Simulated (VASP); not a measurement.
# Ir4W (P6/mmm) in VASP: further runs

Ir4W is run at these levels: PBE; tasks: single point, relaxation of cell and atoms.

Everything below comes from runs of VASP 6.6.1. Logs are shortened: lines on timing, memory, paths and dates and some standing lists are left out, and cuts for length are marked.

**1. The cell of the first run**

It takes space group P6/mmm (No. 191, hexagonal). The conventional cell has a = 5.213 Å, b = 5.213 Å, c = 4.611 Å, α = 90.00°, β = 90.00°, γ = 120.00°. Ir (site symmetry mmm) has 6 Ir at 2.61 Å and 4 W at 3.48 Å within 3.5 Å. Ir (site symmetry 6/mmm) has 2 W at 2.31 Å and 6 Ir at 2.61 Å within 3.0 Å. W (site symmetry 6/mmm) has 2 Ir at 2.31 Å within 3.0 Å.

The cell was generated, and may not be a known phase.

**2. Single point, PBE**

INCAR

```
PREC     = Accurate       # precision mode
ENCUT    = 500            # plane-wave cutoff, eV
EDIFF    = 1E-6           # SCF threshold, eV
ISMEAR   = 0              # smearing method
SIGMA    = 0.2            # smearing width, eV
LREAL    = False          # projectors in reciprocal space
LASPH    = True           # aspherical terms in the spheres
NELM     = 120            # most SCF steps
ALGO     = Normal         # electronic algorithm
ISIF     = 2              # what is computed and relaxed
LWAVE    = False          # write WAVECAR
LCHARG   = False          # write CHGCAR
GGA      = PE             # functional
NBANDS   = 33             # bands
GGA_COMPAT= False
```

KPOINTS

```
regular mesh
0
Gamma
  5 5 3
```

POSCAR

```
Ir4W
1.0
    5.2127072786      0.0000000037      0.0000000000
   -2.6063536425      4.5143369239      0.0000000000
    0.0000000000      0.0000000000      4.6111173776
Ir W
4 1
Direct
    0.5000000000      0.0000000000      0.0000000000
    0.0000000000      0.5000000000      0.0000000000
    0.5000000000      0.5000000000      0.0000000000
    0.0000000000      0.0000000000      0.0000000000
    0.0000000000      0.0000000000      0.5000000000
```

Potentials or basis: VASP PAW PBE potentials, release 64 (Ir, W_sv).

Run with:

```
$ cat potpaw_PBE.64/Ir/POTCAR potpaw_PBE.64/W_sv/POTCAR > POTCAR
$ mpirun -np 1 vasp_std > vasp.out
```

OUTCAR:

```text
PREC = Accurate
   ENCUT = 500
   EDIFF = 1E-6
   ISMEAR = 0
   LREAL = False
   LASPH = True
   NELM = 120
   ISIF = 2
   GGA = PE

 ion  position               nearest neighbor table
   1  0.500  0.000  0.000-   3 2.61   3 2.61   2 2.61   2 2.61   4 2.61   4 2.61
   2  0.000  0.500  0.000-   4 2.61   4 2.61   1 2.61   1 2.61   3 2.61   3 2.61
   3  0.500  0.500  0.000-   1 2.61   1 2.61   4 2.61   4 2.61   2 2.61   2 2.61
   4  0.000  0.000  0.000-   5 2.31   5 2.31   2 2.61   2 2.61   3 2.61   3 2.61   1 2.61   1 2.61

   5  0.000  0.000  0.500-   4 2.31   4 2.31

  LATTYP: Found a hexagonal cell.
 ALAT       =     5.2127072786
 C/A-ratio  =     0.8845916586

  Lattice vectors:

 A1 = (   5.2127072786,   0.0000000037,   0.0000000000)
 A2 = (  -2.6063536425,   4.5143369239,   0.0000000000)
 A3 = (   0.0000000000,   0.0000000000,   4.6111173776)

Analysis of symmetry for initial positions (statically):
=====================================================================
 Subroutine PRICEL returns:
 Original cell was already a primitive cell.

 Routine SETGRP: Setting up the symmetry group for a
 hexagonal supercell.

 Subroutine GETGRP returns: Found 24 space group operations
 (whereof 24 operations were pure point group operations)
 out of a pool of 24 trial point group operations.

The static configuration has the point symmetry D_6h.

Analysis of symmetry for dynamics (positions and initial velocities):
=====================================================================
 Subroutine PRICEL returns:
 Original cell was already a primitive cell.

 Routine SETGRP: Setting up the symmetry group for a
 hexagonal supercell.

 Subroutine GETGRP returns: Found 24 space group operations
 (whereof 24 operations were pure point group operations)
 out of a pool of 24 trial point group operations.

The dynamic configuration has the point symmetry D_6h.

 Subroutine INISYM returns: Found 24 space group operations
 (whereof 24 operations are pure point group operations),
 and found     1 'primitive' translations

----------------------------------------------------------------------------------------

                                     Primitive cell

  volume of cell :     108.5084

  direct lattice vectors                    reciprocal lattice vectors
     5.212707279  0.000000004  0.000000000     0.191838894  0.110758237  0.000000000
    -2.606353642  4.514336924  0.000000000    -0.000000000  0.221516474  0.000000000
     0.000000000  0.000000000  4.611117378     0.000000000  0.000000000  0.216867175

  length of vectors
     5.212707279  5.212707279  4.611117378     0.221516474  0.221516474  0.216867175

  position of ions in fractional coordinates (direct lattice)
     0.500000000  0.000000000  0.000000000
     0.000000000  0.500000000  0.000000000
     0.500000000  0.500000000  0.000000000
     0.000000000  0.000000000  0.000000000
     0.000000000  0.000000000  0.500000000

  ion indices of the primitive-cell ions
   primitive index   ion index
                 1           1
                 2           2
                 3           3
                 4           4
                 5           5

----------------------------------------------------------------------------------------

 KPOINTS: regular mesh

Automatic generation of k-mesh.
 Grid dimensions read from file:
 generate k-points for:    5    5    3

 Generating k-lattice:

  Cartesian coordinates                     Fractional coordinates (reciprocal lattice)
     0.038367779  0.022151647  0.000000000     0.200000000  0.000000000  0.000000000
    -0.000000000  0.044303295  0.000000000     0.000000000  0.200000000  0.000000000
     0.000000000  0.000000000  0.072289058     0.000000000  0.000000000  0.333333333

  Length of vectors
     0.044303295  0.044303295  0.072289058

  Shift w.r.t. Gamma in fractional coordinates (k-lattice)
     0.000000000  0.000000000  0.000000000

 Subroutine IBZKPT returns following result:
 ===========================================

 Found     10 irreducible k-points:

 Following reciprocal coordinates:
            Coordinates               Weight
  0.000000  0.000000  0.000000      1.000000
  0.200000  0.000000  0.000000      6.000000
  0.400000  0.000000  0.000000      6.000000
  0.200000  0.200000  0.000000      6.000000
  0.400000  0.200000  0.000000      6.000000
  0.000000  0.000000  0.333333      2.000000
  0.200000  0.000000  0.333333     12.000000
  0.400000  0.000000  0.333333     12.000000
  0.200000  0.200000  0.333333     12.000000
  0.400000  0.200000  0.333333     12.000000
   k-points           NKPTS =     10   k-points in BZ     NKDIM =     10   number of bands    NBANDS=     33
   number of dos      NEDOS =    301   number of ions     NIONS =      5
   total plane-waves  NPLWV =  57600
   dimension x,y,z NGX =    40 NGY =   40 NGZ =   36
   dimension x,y,z NGXF=    80 NGYF=   80 NGZF=   72
   ions per type =               4   1
   NGX,Y,Z   is equivalent  to a cutoff of  12.76, 12.76, 12.98 a.u.
   NGXF,Y,Z  is equivalent  to a cutoff of  25.51, 25.51, 25.96 a.u.
 SYSTEM =  unknown system
   PREC   = accura    normal or accurate (medium, high low for compatibility)
   ISTART =      0    job   : 0-new  1-cont  2-samecut
   ICHARG =      2    charge: 1-file 2-atom 10-const
   ISPIN  =      1    spin polarized calculation?
   LNONCOLLINEAR =      F non collinear calculations
   LSORBIT =      F    spin-orbit coupling
   LASPH  =      T    aspherical Exc in radial PAW
   ENCUT  =  500.0 eV  36.75 Ry    6.06 a.u.   9.50  9.50  8.41*2*pi/ulx,y,z
   NELM   =    120;   NELMIN=  2; NELMDL= -5     # of ELM steps
   EDIFF  = 0.1E-05   stopping-criterion for ELM
   LREAL  =      F    real-space projection
   EDIFFG = 0.1E-04   stopping-criterion for IOM
   NSW    =      0    number of steps for IOM
   IBRION =     -1    ionic relax: 0-MD 1-quasi-New 2-CG
   NFREE  =      0    steps in history (QN), initial steepest desc. (CG)
   ISIF   =      2    stress and relaxation
   ISYM   =      2    0-nonsym 1-usesym 2-fastsym
   POTIM  = 0.5000    time-step for ionic-motion
   TEBEG  =    0.0;   TEEND  =   0.0 temperature during run
   PSTRESS=    0.0 pullay stress
   NELECT =      50.0000    total number of electrons
   NUPDOWN=      -1.0000    fix difference up-down
   EMIN   =  10.00;   EMAX   =-10.00  energy-range for DOS
   EFERMI =   0.00;   METHOD = LEGACY
   ISMEAR =     0;   SIGMA  =   0.20  broadening in eV -4-tet -1-fermi 0-gaus
   EFERMI_NEDOS =   21; number of points for ismear=-14 and -15
   IALGO  =     38    algorithm
   IMIX   =      4    mixing-type and parameters
     AMIX     =   0.40;   BMIX     =  1.00
     AMIX_MAG =   1.60;   BMIX_MAG =  1.00
  volume/ion in A,a.u.               =      21.70       146.45
  Fermi-wavevector in a.u.,A,eV,Ry     =   1.264475  2.389512 21.754324  1.598898
  Thomas-Fermi vector in A             =   2.397779
   LORBIT       =      0    0 simple, 1 ext, 2 COOP (PROOUT), +10 PAW based schemes
   GGA     = PE    functional components
   LHFCALC =     F    Hartree Fock is set to
   AEXX    =    0.0000 exact exchange contribution
   IVDW    =     0    specifies the selected vdW correction
   LEPSILON=     F    determine dielectric tensor
   LRPA    =     F    only Hartree local field effects (RPA)
 non-spin polarized calculation
 Gauss-broadening in eV      SIGMA  =   0.20
  energy-cutoff  :      500.00
  volume of cell :      108.51
 maximum number of plane-waves:      2779
 NGX is ok and might be reduce to    40
   NGX = 19   NGY = 19   NGZ = 17

 number of electron      49.9999998 magnetization

 Free energy of the ion-electron system (eV)
  ---------------------------------------------------
  ext. energy  EPLUGINS =         0.00000000
  ---------------------------------------------------
  free energy    TOTEN  =       -40.37011646 eV

  energy without entropy =      -40.14884020  energy(sigma->0) =      -40.25947833

 E-fermi :   5.4371     XC(G=0): -11.1272

 val. band max:        5.4178104118   @ k =   0.2000   0.2000   0.3333
 cond. band min:       5.4827933388   @ k =   0.4000   0.2000   0.0000
 fundamental gap:      0.0649829271
 Fermi energy:         5.4370628666

 k-point     1 :       0.0000    0.0000    0.0000
  band No.  band energies     occupation
      1     -69.9058      2.00000
      2     -34.3703      2.00000
      3     -33.8938      2.00000
      4     -33.8938      2.00000
      5      -3.5818      2.00000
      6      -2.1240      2.00000
[... 25 lines left out ...]
     32       7.7972      0.00000
     33       7.7972      0.00000

 k-point     2 :       0.2000    0.0000    0.0000
  band No.  band energies     occupation
      1     -69.9057      2.00000
      2     -34.3703      2.00000
      3     -33.8940      2.00000
      4     -33.8939      2.00000
      5      -3.1932      2.00000
      6      -2.0308      2.00000
[... 25 lines left out ...]
     32       8.1747      0.00000
     33       8.9212      0.00000

 k-point     3 :       0.4000    0.0000    0.0000
  band No.  band energies     occupation
      1     -69.9057      2.00000
      2     -34.3703      2.00000
      3     -33.8941      2.00000
      4     -33.8939      2.00000
      5      -2.6026      2.00000
      6      -1.5091      2.00000
[... 25 lines left out ...]
     32       9.1116      0.00000
     33       9.6347      0.00000

 k-point     4 :       0.2000    0.2000    0.0000
  band No.  band energies     occupation
      1     -69.9057      2.00000
      2     -34.3703      2.00000
      3     -33.8941      2.00000
      4     -33.8940      2.00000
      5      -2.6901      2.00000
      6      -1.6709      2.00000
[... 25 lines left out ...]
     32       7.7782      0.00000
     33       9.6444      0.00000

 k-point     5 :       0.4000    0.2000    0.0000
  band No.  band energies     occupation
      1     -69.9057      2.00000
      2     -34.3703      2.00000
      3     -33.8941      2.00000
      4     -33.8940      2.00000
      5      -2.4859      2.00000
      6      -0.8986      2.00000
[... 25 lines left out ...]
     32       7.7680      0.00000
     33      11.0519      0.00000

 k-point     6 :       0.0000    0.0000    0.3333
  band No.  band energies     occupation
      1     -69.8978      2.00000
      2     -34.4890      2.00000
      3     -33.8968      2.00000
      4     -33.8968      2.00000
      5      -3.1813      2.00000
      6      -1.4916      2.00000
[... 25 lines left out ...]
     32       7.9451      0.00000
     33       9.2848      0.00000

 k-point     7 :       0.2000    0.0000    0.3333
  band No.  band energies     occupation
      1     -69.8978      2.00000
      2     -34.4890      2.00000
      3     -33.8969      2.00000
      4     -33.8969      2.00000
      5      -2.7125      2.00000
      6      -1.2760      2.00000
[... 25 lines left out ...]
     32       7.2969      0.00000
     33       9.2839      0.00000

 k-point     8 :       0.4000    0.0000    0.3333
  band No.  band energies     occupation
      1     -69.8978      2.00000
      2     -34.4890      2.00000
      3     -33.8970      2.00000
      4     -33.8969      2.00000
      5      -1.6168      2.00000
      6      -0.9168      2.00000
[... 25 lines left out ...]
     32       6.8904      0.00000
     33       8.4005      0.00000

 k-point     9 :       0.2000    0.2000    0.3333
  band No.  band energies     occupation
      1     -69.8978      2.00000
      2     -34.4890      2.00000
      3     -33.8970      2.00000
      4     -33.8969      2.00000
      5      -1.8682      2.00000
      6      -0.7309      2.00000
[... 25 lines left out ...]
     32       7.4726      0.00000
     33       7.6103      0.00000

 k-point    10 :       0.4000    0.2000    0.3333
  band No.  band energies     occupation
      1     -69.8978      2.00000
      2     -34.4890      2.00000
      3     -33.8970      2.00000
      4     -33.8969      2.00000
      5      -0.8971      2.00000
      6      -0.4510      2.00000
[... 25 lines left out ...]
     32       7.1534      0.00000
     33       7.7914      0.00000

------------------------ aborting loop because EDIFF is reached ----------------------------------------

  FORCE on cell =-STRESS in cart. coord.  units (eV):
  Direction    XX          YY          ZZ          XY          YZ          ZX
  --------------------------------------------------------------------------------------
  -------------------------------------------------------------------------------------
  Total       -0.0936782     -0.0936782      0.9093535     -0.0000000     -0.0000000      0.0000000
  in kB       -1.3832018     -1.3832018     13.4270262     -0.0000000     -0.0000000      0.0000000
  external PRESSURE =       3.5535409 kB  Pullay stress =       0.0000000 kB

 VOLUME and BASIS-vectors are now :
 -----------------------------------------------------------------------------
  energy-cutoff  :      500.00
  volume of cell :      108.51
      direct lattice vectors                 reciprocal lattice vectors
     5.212707279  0.000000004  0.000000000     0.191838894  0.110758237  0.000000000
    -2.606353642  4.514336924  0.000000000    -0.000000000  0.221516474  0.000000000
     0.000000000  0.000000000  4.611117378     0.000000000  0.000000000  0.216867175

 POSITION                                       TOTAL-FORCE (eV/Angst)
 -----------------------------------------------------------------------------------
      2.60635      0.00000      0.00000         0.000000      0.000000      0.000000
     -1.30318      2.25717      0.00000         0.000000      0.000000      0.000000
      1.30318      2.25717      0.00000        -0.000000      0.000000      0.000000
      0.00000      0.00000      0.00000        -0.000000      0.000000      0.000000
      0.00000      0.00000      2.30556        -0.000000      0.000000      0.000000
 -----------------------------------------------------------------------------------
    total drift:                               -0.000000      0.000000     -0.000000

  FREE ENERGIE OF THE ION-ELECTRON SYSTEM (eV)
  ---------------------------------------------------
  free  energy   TOTEN  =       -40.3701164643 eV

  energy  without entropy=      -40.1488401996  energy(sigma->0) =      -40.25947833
```

Run time: 90 s. Hardware: 1 thread of Intel Xeon 8481C, shared host; peak memory 0.24 GiB.

Results:

| Property | Result |
| --- | --- |
| Free energy | -40.3701 eV |
| Pressure | 0.4 GPa |
| Band gap on the k mesh | zero (bands 25 and 26 overlap by 1.04 eV) |

Caveat: the k points lie up to 0.45 Å⁻¹ apart, too coarse for converged energies and pressures of a metal; spin-orbit coupling is left out, which moves the levels of the heavy elements.

[end of part 1 of 2]

The gap in the log of VASP goes by the Fermi energy; the results here count the filled bands.